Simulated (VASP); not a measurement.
A convergence study with VASP on Nb (bcc): one setting is varied, all else stays as given below, so the limit is that of these other settings. Each run relaxes cell and ions from the cell shown. The basis is that of the starting cell, so low cut-offs carry a Pulay error.

```xyz
1
Lattice="-1.6500 1.6500 1.6500 1.6500 -1.6500 1.6500 1.6500 1.6500 -1.6500" Properties=species:S:1:pos:R:3 pbc="T T T"
Nb     0.0000     0.0000     0.0000
```

These are LDA (Ceperley-Alder, Perdew-Zunger), VASP's LDA PAW potentials (set 64) (plane waves; VASP) values and carry that method's errors. The tightest run used: 700 eV cut-off, 13×13×13 Γ-centred mesh, first-order Methfessel-Paxton smearing of 0.10 eV, potentials Nb_sv.

**Question.** The settings run are ENCUT = 200; ENCUT = 250; ENCUT = 300; ENCUT = 350; ENCUT = 400; ENCUT = 450; ENCUT = 500; ENCUT = 550; ENCUT = 600; ENCUT = 650; ENCUT = 700. From which on does the relaxed volume stay within 0.02 Å³/atom of the tightest run?

**Answer.** From ENCUT = 500 on: it is off by 0.007 there and by no more than 0.02 in any finer run, while ENCUT = 450 is off by 0.024.
| setting | relaxed volume (Å³/atom) | E (eV/atom) | plane waves | difference judged (Å³/atom) |
|---|---|---|---|---|
| ENCUT = 200 | 14.834 | -11.8126 | 135 | 2.255 |
| ENCUT = 250 | 16.659 | -11.3249 | 177 | 0.430 |
| ENCUT = 300 | 17.017 | -11.2604 | 236 | 0.071 |
| ENCUT = 350 | 17.027 | -11.2630 | 274 | 0.061 |
| ENCUT = 400 | 17.040 | -11.2676 | 339 | 0.049 |
| ENCUT = 450 | 17.065 | -11.2673 | 402 | 0.024 |
| ENCUT = 500 | 17.082 | -11.2673 | 470 | 0.007 |
| ENCUT = 550 | 17.087 | -11.2670 | 543 | 0.002 |
| ENCUT = 600 | 17.087 | -11.2671 | 613 | 0.002 |
| ENCUT = 650 | 17.087 | -11.2671 | 691 | 0.001 |
| ENCUT = 700 | 17.089 | -11.2672 | 767 | 0.000 |

VASP warned of too few bands at ENCUT = 200.

The compound is Nb in the bcc structure.
